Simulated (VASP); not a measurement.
OSZICAR of a VASP run on C₆₃Si:

**OSZICAR**
```
...
RMM:  15    -0.559679782339E+03   -0.34658E-04   -0.18453E-04   649   0.245E-02    0.986E-03
RMM:  16    -0.559679808080E+03   -0.25741E-04   -0.24388E-04   675   0.286E-02    0.608E-03
RMM:  17    -0.559679817439E+03   -0.93587E-05   -0.90824E-05   571   0.180E-02
   2 F= -.55967982E+03 E0= -.55967982E+03  d E =0.127666E+02  mag=     1.0000
       N       E                     dE             d eps       ncg     rms          rms(c)
DAV:   1    -0.571419265670E+03   -0.11739E+02   -0.16156E+03   656   0.102E+02    0.296E+01
RMM:   2    -0.577612723767E+03   -0.61935E+01   -0.68010E+01   640   0.223E+01    0.686E+00
RMM:   3    -0.577985503648E+03   -0.37278E+00   -0.91698E+00   649   0.739E+00    0.729E+00
RMM:   4    -0.577877268708E+03    0.10823E+00   -0.12439E+00   645   0.279E+00    0.556E+00
RMM:   5    -0.577844605597E+03    0.32663E-01   -0.88863E-01   640   0.198E+00    0.876E-01
RMM:   6    -0.577842705156E+03    0.19004E-02   -0.11109E-01   644   0.887E-01    0.760E-01
RMM:   7    -0.577836825245E+03    0.58799E-02   -0.67449E-02   641   0.520E-01    0.395E-01
RMM:   8    -0.577838027378E+03   -0.12021E-02   -0.11499E-02   645   0.276E-01    0.135E-01
RMM:   9    -0.577837854068E+03    0.17331E-03   -0.33344E-03   641   0.123E-01    0.821E-02
RMM:  10    -0.577837910332E+03   -0.56264E-04   -0.72831E-04   665   0.629E-02    0.318E-02
RMM:  11    -0.577837926865E+03   -0.16533E-04   -0.16419E-04   632   0.277E-02    0.149E-02
RMM:  12    -0.577837928789E+03   -0.19240E-05   -0.28348E-05   424   0.123E-02
   3 F= -.57783793E+03 E0= -.57783793E+03  d E =-.539155E+01  mag=     1.0000
       N       E                     dE             d eps       ncg     rms          rms(c)
DAV:   1    -0.577844549467E+03   -0.66226E-02   -0.38195E-01   720   0.157E+00    0.223E-01
RMM:   2    -0.577844526396E+03    0.23072E-04   -0.50923E-03   640   0.193E-01    0.849E-02
RMM:   3    -0.577844454838E+03    0.71558E-04   -0.95011E-04   640   0.752E-02    0.312E-02
RMM:   4    -0.577844470236E+03   -0.15398E-04   -0.19091E-04   648   0.311E-02    0.154E-02
RMM:   5    -0.577844472268E+03   -0.20312E-05   -0.31298E-05   427   0.130E-02
   4 F= -.57784447E+03 E0= -.57784447E+03  d E =-.539809E+01  mag=     1.0000
       N       E                     dE             d eps       ncg     rms          rms(c)
DAV:   1    -0.577282440595E+03    0.56203E+00   -0.23259E+02   640   0.437E+01    0.352E+00
RMM:   2    -0.577629234172E+03   -0.34679E+00   -0.44152E+00   640   0.605E+00    0.188E+00
RMM:   3    -0.577637612210E+03   -0.83780E-02   -0.55089E-01   645   0.205E+00    0.109E+00
RMM:   4    -0.577635791162E+03    0.18210E-02   -0.10907E-01   643   0.812E-01    0.438E-01
RMM:   5    -0.577637932227E+03   -0.21411E-02   -0.22620E-02   676   0.357E-01    0.218E-01
RMM:   6    -0.577638216326E+03   -0.28410E-03   -0.37742E-03   652   0.152E-01    0.956E-02
RMM:   7    -0.577638296747E+03   -0.80421E-04   -0.88705E-04   665   0.689E-02    0.344E-02
RMM:   8    -0.577638305440E+03   -0.86930E-05   -0.16725E-04   658   0.308E-02    0.206E-02
RMM:   9    -0.577638307552E+03   -0.21116E-05   -0.49612E-05   531   0.166E-02
   5 F= -.57763831E+03 E0= -.57763831E+03  d E =0.206165E+00  mag=     1.0000
       N       E                     dE             d eps       ncg     rms          rms(c)
DAV:   1    -0.578306558537E+03   -0.66825E+00   -0.68214E+01   640   0.236E+01    0.198E+00
RMM:   2    -0.578400074331E+03   -0.93516E-01   -0.12308E+00   640   0.320E+00    0.994E-01
RMM:   3    -0.578402795097E+03   -0.27208E-02   -0.15866E-01   645   0.109E+00    0.543E-01
RMM:   4    -0.578402249842E+03    0.54526E-03   -0.30253E-02   643   0.430E-01    0.205E-01
RMM:   5    -0.578402817281E+03   -0.56744E-03   -0.61221E-03   673   0.186E-01    0.104E-01
RMM:   6    -0.578402879085E+03   -0.61805E-04   -0.10417E-03   654   0.792E-02    0.494E-02
RMM:   7    -0.578402901925E+03   -0.22839E-04   -0.24625E-04   662   0.365E-02    0.179E-02
RMM:   8    -0.578402903915E+03   -0.19899E-05   -0.46192E-05   476   0.162E-02
   6 F= -.57840290E+03 E0= -.57840290E+03  d E =-.558432E+00  mag=     1.0000
       N       E                     dE             d eps       ncg     rms          rms(c)
DAV:   1    -0.578403193345E+03   -0.29142E-03   -0.23573E+01   672   0.138E+01    0.115E+00
RMM:   2    -0.578431155044E+03   -0.27962E-01   -0.41906E-01   640   0.187E+00    0.610E-01
RMM:   3    -0.578431095141E+03    0.59903E-04   -0.60595E-02   645   0.663E-01    0.260E-01
RMM:   4    -0.578431604750E+03   -0.50961E-03   -0.11117E-02   649   0.260E-01    0.108E-01
RMM:   5    -0.578431768176E+03   -0.16343E-03   -0.22347E-03   679   0.110E-01    0.597E-02
RMM:   6    -0.578431806500E+03   -0.38324E-04   -0.36406E-04   644   0.472E-02    0.248E-02
RMM:   7    -0.578431810689E+03   -0.41887E-05   -0.70651E-05   553   0.208E-02
   7 F= -.57843181E+03 E0= -.57843181E+03  d E =-.289068E-01  mag=     1.0000
       N       E                     dE             d eps       ncg     rms          rms(c)
DAV:   1    -0.578475422266E+03   -0.43616E-01   -0.45776E+00   672   0.607E+00    0.491E-01
RMM:   2    -0.578480668786E+03   -0.52465E-02   -0.79953E-02   640   0.817E-01    0.270E-01
RMM:   3    -0.578480592697E+03    0.76089E-04   -0.11554E-02   644   0.290E-01    0.111E-01
RMM:   4    -0.578480705817E+03   -0.11312E-03   -0.21408E-03   650   0.113E-01    0.470E-02
RMM:   5    -0.578480732040E+03   -0.26223E-04   -0.41051E-04   676   0.471E-02    0.248E-02
RMM:   6    -0.578480739504E+03   -0.74639E-05   -0.66159E-05   562   0.201E-02
   8 F= -.57848074E+03 E0= -.57848074E+03  d E =-.778356E-01  mag=     1.0000
       N       E                     dE             d eps       ncg     rms          rms(c)
DAV:   1    -0.578490493385E+03   -0.97613E-02   -0.43661E+00   672   0.594E+00    0.484E-01
RMM:   2    -0.578494636744E+03   -0.41434E-02   -0.65904E-02   640   0.739E-01    0.250E-01
RMM:   3    -0.578494557324E+03    0.79420E-04   -0.10558E-02   645   0.265E-01    0.103E-01
RMM:   4    -0.578494687352E+03   -0.13003E-03   -0.21286E-03   654   0.107E-01    0.487E-02
RMM:   5    -0.578494712848E+03   -0.25497E-04   -0.35269E-04   667   0.444E-02    0.293E-02
RMM:   6    -0.578494719894E+03   -0.70458E-05   -0.75985E-05   565   0.198E-02
   9 F= -.57849472E+03 E0= -.57849472E+03  d E =-.139804E-01  mag=     1.0000
       N       E                     dE             d eps       ncg     rms          rms(c)
DAV:   1    -0.578497482441E+03   -0.27696E-02   -0.39145E-01   704   0.178E+00    0.146E-01
RMM:   2    -0.578497851895E+03   -0.36945E-03   -0.58867E-03   640   0.221E-01    0.746E-02
RMM:   3    -0.578497842963E+03    0.89312E-05   -0.92728E-04   645   0.787E-02    0.309E-02
RMM:   4    -0.578497854010E+03   -0.11046E-04   -0.18806E-04   649   0.319E-02    0.145E-02
RMM:   5    -0.578497856680E+03   -0.26703E-05   -0.31932E-05   436   0.135E-02
  10 F= -.57849786E+03 E0= -.57849786E+03  d E =-.171172E-01  mag=     1.0000
       N       E                     dE             d eps       ncg     rms          rms(c)
DAV:   1    -0.578502260570E+03   -0.44066E-02   -0.94687E-01   672   0.280E+00    0.195E-01
RMM:   2    -0.578502993163E+03   -0.73259E-03   -0.12376E-02   640   0.315E-01    0.112E-01
RMM:   3    -0.578503035502E+03   -0.42340E-04   -0.24244E-03   645   0.122E-01    0.414E-02
RMM:   4    -0.578503080293E+03   -0.44791E-04   -0.49120E-04   669   0.488E-02    0.227E-02
RMM:   5    -0.578503085732E+03   -0.54386E-05   -0.66884E-05   520   0.192E-02
  11 F= -.57850309E+03 E0= -.57850309E+03  d E =-.522905E-02  mag=     1.0000
       N       E                     dE             d eps       ncg     rms          rms(c)
DAV:   1    -0.578503138619E+03   -0.58326E-04   -0.95908E-03   736   0.283E-01    0.198E-02
RMM:   2    -0.578503145158E+03   -0.65387E-05   -0.11505E-04   640   0.303E-02    0.113E-02
RMM:   3    -0.578503145202E+03   -0.44023E-07   -0.21304E-05   404   0.114E-02    0.446E-03
RMM:   4    -0.578503145480E+03   -0.27855E-06   -0.33597E-06   370   0.415E-03
  12 F= -.57850315E+03 E0= -.57850315E+03  d E =-.528880E-02  mag=     1.0000
       N       E                     dE             d eps       ncg     rms          rms(c)
DAV:   1    -0.578504612063E+03   -0.14669E-02   -0.37758E-01   672   0.176E+00    0.121E-01
RMM:   2    -0.578504906329E+03   -0.29427E-03   -0.48224E-03   640   0.197E-01    0.692E-02
RMM:   3    -0.578504917247E+03   -0.10918E-04   -0.97857E-04   645   0.759E-02    0.250E-02
RMM:   4    -0.578504935801E+03   -0.18554E-04   -0.19697E-04   666   0.309E-02    0.142E-02
RMM:   5    -0.578504937842E+03   -0.20415E-05   -0.27441E-05   426   0.124E-02
  13 F= -.57850494E+03 E0= -.57850494E+03  d E =-.179236E-02  mag=     1.0000
       N       E                     dE             d eps       ncg     rms          rms(c)
DAV:   1    -0.578504960251E+03   -0.24450E-04   -0.49917E-03   736   0.202E-01    0.140E-02
RMM:   2    -0.578504963653E+03   -0.34023E-05   -0.58602E-05   587   0.217E-02    0.798E-03
RMM:   3    -0.578504963518E+03    0.13499E-06   -0.10544E-05   364   0.807E-03    0.344E-03
RMM:   4    -0.578504963644E+03   -0.12597E-06   -0.18888E-06   354   0.308E-03
  14 F= -.57850496E+03 E0= -.57850496E+03  d E =-.181816E-02  mag=     1.0000
       N       E                     dE             d eps       ncg     rms          rms(c)
DAV:   1    -0.578505270762E+03   -0.30724E-03   -0.81754E-02   672   0.824E-01    0.526E-02
RMM:   2    -0.578505348643E+03   -0.77881E-04   -0.11189E-03   640   0.951E-02    0.314E-02
RMM:   3    -0.578505353666E+03   -0.50233E-05   -0.19903E-04   645   0.354E-02    0.128E-02
RMM:   4    -0.578505356496E+03   -0.28302E-05   -0.38836E-05   455   0.141E-02
  15 F= -.57850536E+03 E0= -.57850536E+03  d E =-.392852E-03  mag=     1.0000
```

Q: Which electronic solver shows in the log?

A: Blocked Davidson (DAV) opens each ionic step, and RMM-DIIS (RMM) then takes over. The INCAR had ALGO = Fast.

Q: How was spin treated?

A: Collinear spin (ISPIN = 2): the summary line carries one mag value, 1.00 μB in the cell.

Q: Can the final energy be trusted as converged?

A: The run converged. It stopped with EDIFF = 1E-5, NELM = 100, NSW = 60 and EDIFFG = -0.03 after 15 ionic steps (PBE GGA, plane waves, VASP's PBE PAW potentials (set 64)).  The cell is charged, with a uniform compensating background. The supercell is sampled at Γ alone, which is coarse: total energies, pressure and levels can be off, energies of defects by several tenths of an eV.

The cell is a supercell with a defect, built from C (diamond): Si_C, charge +1. The total moment is imposed (NUPDOWN), so this need not be the lowest spin state.
